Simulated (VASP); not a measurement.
Given:

```yaml
crystal:
  lattice:
    - [1.57133, -2.72163, 0.00000]
    - [1.57133, 2.72163, 0.00000]
    - [0.00000, 0.00000, 5.09345]
  atoms:
    - { symbol: Zr, position: [0.33333, 0.66667, 0.25000] }
    - { symbol: Zr, position: [0.66667, 0.33333, 0.75000] }
```

All values below come from LDA (Ceperley-Alder, Perdew-Zunger), VASP's LDA PAW potentials (set 64) (plane waves; VASP). Numerical set-up: 480 eV cut-off, 18×18×10 Γ-centred mesh, first-order Methfessel-Paxton smearing of 0.10 eV, potentials Zr_sv.

Each row applies one change to this cell, which was relaxed at other settings and keeps the small stress of the first row; at a fixed cut-off the stress holds a Pulay part, so it need not integrate to ΔE exactly. Stress is in GPa, positive when the cell is compressed.

```tsv
change	ΔE (meV/atom)	σxx	σyy	σzz	largest shear component, with its sign (GPa)	largest force (eV/Å)
none	0.0	0.21	0.21	-0.14	0.00	0.000
isotropic strain of +0.5 %	1.3	-1.23	-1.23	-1.77	0.00	0.000
isotropic strain of -0.5 %	1.8	1.71	1.71	1.58	0.00	0.000
isotropic strain of +1.0 %	5.7	-2.61	-2.61	-3.29	0.00	0.000
isotropic strain of -1.0 %	6.8	3.30	3.30	3.42	0.00	0.000
isotropic strain of +1.5 %	13.0	-3.93	-3.93	-4.71	0.00	0.000
isotropic strain of -1.5 %	15.2	4.97	4.97	5.38	0.00	0.000
isotropic strain of +2.0 %	23.2	-5.18	-5.18	-6.06	0.00	0.000
isotropic strain of -2.0 %	27.1	6.77	6.77	7.46	0.00	0.000
isotropic strain of +2.5 %	36.1	-6.37	-6.37	-7.33	0.00	0.000
isotropic strain of -2.5 %	42.7	8.66	8.66	9.68	0.00	0.000
isotropic strain of +3.0 %	51.6	-7.50	-7.50	-8.52	0.00	0.000
isotropic strain of -3.0 %	62.2	10.63	10.63	12.04	0.00	0.000
```

Failed runs are left out, and for metals the shear rows, which the mesh's noise covers.

The compound is Zr in the hcp structure.
